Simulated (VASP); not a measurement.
# LaSb (F-43m) in VASP: notebook, part 2 of 2

VASP 6.6.1. Earlier steps stand in the parts before.

## 3. Single point, r2SCAN (45.22 Å³/atom)

This run uses another cell than the first one, of 45.22 Å³/atom.

POSCAR reads:

```
LaSb
1.0
    0.0000000000      3.5627275761      3.5627275761
    3.5627275761      0.0000000000      3.5627275761
    3.5627275761      3.5627275761      0.0000000000
La Sb
1 1
Direct
    0.0000000000      0.0000000000      0.0000000000
    0.2500000000      0.2500000000      0.2500000000
```

INCAR.step1 reads:

```
SYSTEM = LaSb
  PREC = Accurate
  ENCUT = 550
  ISMEAR = 0
  SIGMA = 0.01
  LREAL = .False.
  LASPH = .True.
  NELM = 200
  NBANDS = 15
  GGA = PE
  ALGO = Normal
  EDIFF = 1E-5
  LWAVE = .True.
  LCHARG = .False.
  GGA_COMPAT = .False.
  LMAXMIX = 6
```

INCAR.step2 reads:

```
SYSTEM = LaSb
  PREC = Accurate
  ENCUT = 550
  EDIFF = 1E-6
  ISMEAR = 0
  SIGMA = 0.01
  LREAL = .False.
  LASPH = .True.
  NELM = 200
  ALGO = Normal
  ISIF = 2
  LWAVE = .False.
  LCHARG = .False.
  METAGGA = R2SCAN
  LMIXTAU = .True.
  NBANDS = 15
  ISTART = 1
  GGA_COMPAT = .False.
  LMAXMIX = 6
```

KPOINTS reads:

```
Automatic mesh
0
Gamma
  6 6 6
  0 0 0
```

Potentials or basis: VASP PAW PBE potentials, release 64 (La, Sb).

The run is started by

```sh
> cat potpaw_PBE.64/La/POTCAR potpaw_PBE.64/Sb/POTCAR > POTCAR
> cp INCAR.step1 INCAR
> mpirun -np 1 vasp_std > vasp.out
> cp INCAR.step2 INCAR
> mpirun -np 1 vasp_std > vasp.out
```

OUTCAR:

```text
SYSTEM = LaSb
   PREC = Accurate
   ENCUT = 550
   EDIFF = 1E-6
   ISMEAR = 0
   LREAL = .False.
   LASPH = .True.
   NELM = 200
   ISIF = 2
   METAGGA = R2SCAN
   ISTART = 1

 ion  position               nearest neighbor table
   1  0.000  0.000  0.000-   2 3.09   2 3.09   2 3.09   2 3.09
   2  0.250  0.250  0.250-   1 3.09   1 3.09   1 3.09   1 3.09

  LATTYP: Found a face centered cubic cell.
 ALAT       =     7.1254551522

  Lattice vectors:

 A1 = (   0.0000000000,   3.5627275761,   3.5627275761)
 A2 = (   3.5627275761,   0.0000000000,   3.5627275761)
 A3 = (   3.5627275761,   3.5627275761,   0.0000000000)

Analysis of symmetry for initial positions (statically):
=====================================================================
 Subroutine PRICEL returns:
 Original cell was already a primitive cell.

 Routine SETGRP: Setting up the symmetry group for a
 face centered cubic supercell.

 Subroutine GETGRP returns: Found 24 space group operations
 (whereof 24 operations were pure point group operations)
 out of a pool of 48 trial point group operations.

The static configuration has the point symmetry T_d .

Analysis of symmetry for dynamics (positions and initial velocities):
=====================================================================
 Subroutine PRICEL returns:
 Original cell was already a primitive cell.

 Routine SETGRP: Setting up the symmetry group for a
 face centered cubic supercell.

 Subroutine GETGRP returns: Found 24 space group operations
 (whereof 24 operations were pure point group operations)
 out of a pool of 48 trial point group operations.

The dynamic configuration has the point symmetry T_d .

 Subroutine INISYM returns: Found 24 space group operations
 (whereof 24 operations are pure point group operations),
 and found     1 'primitive' translations

----------------------------------------------------------------------------------------

                                     Primitive cell

[... 110 lines left out ...]
   LEPSILON=     F    determine dielectric tensor
   LRPA    =     F    only Hartree local field effects (RPA)
 non-spin polarized calculation
 Gauss-broadening in eV      SIGMA  =   0.01
  energy-cutoff  :      550.00
  volume of cell :       90.44
 maximum number of plane-waves:      2685
 NGX is ok and might be reduce to    40
   NGX = 19   NGY = 19   NGZ = 19

 number of electron      15.9999999 magnetization

 Free energy of the ion-electron system (eV)
  ---------------------------------------------------
  ext. energy  EPLUGINS =         0.00000000
  ---------------------------------------------------
  free energy    TOTEN  =       -57.33794628 eV

  energy without entropy =      -57.33794628  energy(sigma->0) =      -57.33794628

 E-fermi :   3.7121     XC(G=0):  -8.3758

 val. band max:        3.6480079977   @ k =  -0.3333   0.5000   0.1667
 cond. band min:       5.1318251064   @ k =  -0.3333   0.5000   0.1667
 fundamental gap:      1.4838171087
 Fermi energy:         3.7120594858

 k-point     1 :       0.0000    0.0000    0.0000
  band No.  band energies     occupation
      1     -29.8041      2.00000
      2     -13.0521      2.00000
      3     -13.0521      2.00000
      4     -13.0521      2.00000
      5      -4.5388      2.00000
      6       2.5799      2.00000
      7       2.5799      2.00000
      8       2.5799      2.00000
      9       5.7540      0.00000
     10       6.4787      0.00000
     11       6.4787      0.00000
     12       6.4787      0.00000
     13       6.5170      0.00000
     14       6.5170      0.00000
[... 257 lines left out ...]
      2     -13.2208      2.00000
      3     -13.1196      2.00000
      4     -13.1058      2.00000
      5      -3.8234      2.00000
      6       2.1732      2.00000
      7       3.0711      2.00000
      8       3.6480      2.00000
      9       5.1318      0.00000
     10       6.2242      0.00000
     11       6.4008      0.00000
     12       6.4674      0.00000
     13       6.5200      0.00000
     14       6.5974      0.00000
     15       6.6695      0.00000

------------------------ aborting loop because EDIFF is reached ----------------------------------------

  FORCE on cell =-STRESS in cart. coord.  units (eV):
  Direction    XX          YY          ZZ          XY          YZ          ZX
  --------------------------------------------------------------------------------------
  -------------------------------------------------------------------------------------
  Total        1.3710543      1.3710543      1.3710543      0.0000000     -0.0000000      0.0000000
  in kB       24.2877565     24.2877565     24.2877565      0.0000000     -0.0000000      0.0000000
  external PRESSURE =      24.2877565 kB  Pullay stress =       0.0000000 kB

 VOLUME and BASIS-vectors are now :
 -----------------------------------------------------------------------------
  energy-cutoff  :      550.00
  volume of cell :       90.44
      direct lattice vectors                 reciprocal lattice vectors
     0.000000000  3.562727576  3.562727576    -0.140341912  0.140341912  0.140341912
     3.562727576  0.000000000  3.562727576     0.140341912 -0.140341912  0.140341912
     3.562727576  3.562727576  0.000000000     0.140341912  0.140341912 -0.140341912

 POSITION                                       TOTAL-FORCE (eV/Angst)
 -----------------------------------------------------------------------------------
      0.00000      0.00000      0.00000        -0.000000     -0.000000     -0.000000
      1.78136      1.78136      1.78136         0.000000      0.000000      0.000000
 -----------------------------------------------------------------------------------
    total drift:                               -0.000000     -0.000000     -0.000000

  FREE ENERGIE OF THE ION-ELECTRON SYSTEM (eV)
  ---------------------------------------------------
  free  energy   TOTEN  =       -57.3379462844 eV

  energy  without entropy=      -57.3379462844  energy(sigma->0) =      -57.33794628
```

OUTCAR.step1:

```text
SYSTEM = LaSb
   PREC = Accurate
   ENCUT = 550
   ISMEAR = 0
   LREAL = .False.
   LASPH = .True.
[... 499 lines left out ...]
      0.00000      0.00000      0.00000        -0.000000     -0.000000      0.000000
      1.78136      1.78136      1.78136         0.000000      0.000000     -0.000000
 -----------------------------------------------------------------------------------
    total drift:                                0.000000      0.000000      0.000000

  FREE ENERGIE OF THE ION-ELECTRON SYSTEM (eV)
  ---------------------------------------------------
  free  energy   TOTEN  =       -10.4477853376 eV

  energy  without entropy=      -10.4477853376  energy(sigma->0) =      -10.44778534
```

OSZICAR.step1:

```text
N       E                     dE             d eps       ncg     rms          rms(c)
DAV:   1     0.140948342532E+03    0.14095E+03   -0.55122E+03   480   0.119E+03
DAV:   2     0.579090477251E+01   -0.13516E+03   -0.12522E+03   616   0.182E+02
DAV:   3    -0.993049212017E+01   -0.15721E+02   -0.15435E+02   689   0.106E+02
DAV:   4    -0.108025807528E+02   -0.87209E+00   -0.86976E+00   896   0.196E+01
DAV:   5    -0.108213522711E+02   -0.18772E-01   -0.18766E-01   587   0.306E+00    0.385E+00
DAV:   6    -0.104833499787E+02    0.33800E+00   -0.62123E-01   669   0.317E+00    0.242E+00
DAV:   7    -0.104375937597E+02    0.45756E-01   -0.50468E-01   784   0.339E+00    0.111E+00
DAV:   8    -0.104486231470E+02   -0.11029E-01   -0.10553E-01   872   0.226E+00    0.280E-01
DAV:   9    -0.104472425531E+02    0.13806E-02   -0.14499E-02   870   0.884E-01    0.153E-01
DAV:  10    -0.104476145259E+02   -0.37197E-03   -0.12631E-03   832   0.355E-01    0.619E-02
DAV:  11    -0.104477298806E+02   -0.11535E-03   -0.17416E-04   682   0.109E-01    0.210E-02
DAV:  12    -0.104477821152E+02   -0.52235E-04   -0.87838E-05   620   0.499E-02    0.964E-03
DAV:  13    -0.104477853376E+02   -0.32224E-05   -0.16116E-05   646   0.278E-02
   1 F= -.10447785E+02 E0= -.10447785E+02  d E =-.402442E-25
```

Wall time 5.1 min (1 thread of Intel Xeon 8259CL, shared host); peak memory 0.28 GiB.

Results:

```yaml
Free_energy: -57.3379 eV
Pressure: 2.4 GPa
Band_gap_on_the_k_mesh: 1.48 eV
```

Levels at points of the mesh, in eV from the valence-band top:
```csv
k point,band 6,band 7,band 8,band 9,band 10,band 11
"(0.00, 0.00, 0.00)",-1.07,-1.07,-1.07,2.11,2.83,2.83
"(0.50, 0.00, 0.00)",-1.28,-0.71,-0.71,2.54,2.69,2.69
"(0.50, 0.50, 0.00)",-1.84,-0.02,-0.02,1.55,2.64,2.78
```

Caveat: the structure was generated, so it needn't be the stable form of LaSb; the PAW data sets were made with another functional, which shifts forces and pressure a little; spin-orbit coupling is left out, which moves the levels of the heavy elements. A k mesh can miss the band edges.

## 4. Single point, r2SCAN (46.67 Å³/atom)

This run uses another cell than the first one, of 46.67 Å³/atom.

POSCAR reads:

```
LaSb
1.0
    0.0000000000      3.6002327278      3.6002327278
    3.6002327278      0.0000000000      3.6002327278
    3.6002327278      3.6002327278      0.0000000000
La Sb
1 1
Direct
    0.0000000000      0.0000000000      0.0000000000
    0.2500000000      0.2500000000      0.2500000000
```

INCAR.step1 reads:

```
PREC = Accurate ; ENCUT = 550
ISMEAR = 0 ; SIGMA = 0.01
LREAL = False ; LASPH = True
NELM = 200 ; NBANDS = 15
GGA = PE ; ALGO = Normal
EDIFF = 1E-5 ; LWAVE = True
LCHARG = False ; GGA_COMPAT = False
LMAXMIX = 6
```

INCAR.step2 reads:

```
PREC = Accurate ; ENCUT = 550
EDIFF = 1E-6 ; ISMEAR = 0
SIGMA = 0.01 ; LREAL = False
LASPH = True ; NELM = 200
ALGO = Normal ; ISIF = 2
LWAVE = False ; LCHARG = True
METAGGA = R2SCAN ; LMIXTAU = True
LELF = True ; LVHAR = True
NBANDS = 15 ; ISTART = 1
GGA_COMPAT = False ; LMAXMIX = 6
```

KPOINTS reads:

```
regular mesh
0
Gamma
  6 6 6
```

The run is started by

```sh
> cat potpaw_PBE.64/La/POTCAR potpaw_PBE.64/Sb/POTCAR > POTCAR
> cp INCAR.step1 INCAR
> mpirun -np 1 vasp_std > vasp.out
> cp INCAR.step2 INCAR
> mpirun -np 1 vasp_std > vasp.out
```

It took 5 min on 1 thread of Intel Xeon 8259CL, shared host; peak memory 0.28 GiB.

It converged, with:

```
Free energy            : -57.3698 eV
Pressure               : 1.1 GPa
Band gap on the k mesh : 1.52 eV
```

Levels at points of the mesh, in eV from the valence-band top:
```csv
k point,band 5,band 6,band 7,band 8,band 9,band 10,band 11,band 12
"(0.00, 0.00, 0.00)",-8.11,-1.00,-1.00,-1.00,2.08,2.76,2.76,2.76
"(0.50, 0.00, 0.00)",-7.62,-1.24,-0.65,-0.65,2.50,2.63,2.64,2.64
"(0.50, 0.50, 0.00)",-7.44,-1.75,-0.02,-0.02,1.58,2.58,2.71,2.75
```

Caveat: the structure was generated, so it needn't be the stable form of LaSb; the PAW data sets were made with another functional, which shifts forces and pressure a little; spin-orbit coupling is left out, which moves the levels of the heavy elements. A k mesh can miss the band edges.

## 5. The runs side by side

| level | cell | cutoff (eV) | gap on the mesh (eV) | pressure (GPa) |
| --- | --- | --- | --- | --- |
| PBE | a = 5.251 Å, angles 60.0°, 2 atoms | 500 | 1.38 | -1.7 |
| r2SCAN | a = 5.038 Å, angles 60.0°, 2 atoms | 550 | 1.48 | 2.4 |
| r2SCAN | a = 5.091 Å, angles 60.0°, 2 atoms | 550 | 1.52 | 1.1 |

Alike in all rows: task single point; potentials or basis VASP PAW PBE potentials, release 64 (La, Sb); no spin polarisation; k mesh 6 × 6 × 6; smearing gaussian 0.01 eV.

Caveats: the structure was generated, so it needn't be the stable form of LaSb; spin-orbit coupling is left out, which moves the levels of the heavy elements; the PAW data sets were made with another functional, which shifts forces and pressure a little (at least some runs).

Absolute energies hang on the potentials; compare differences alone.
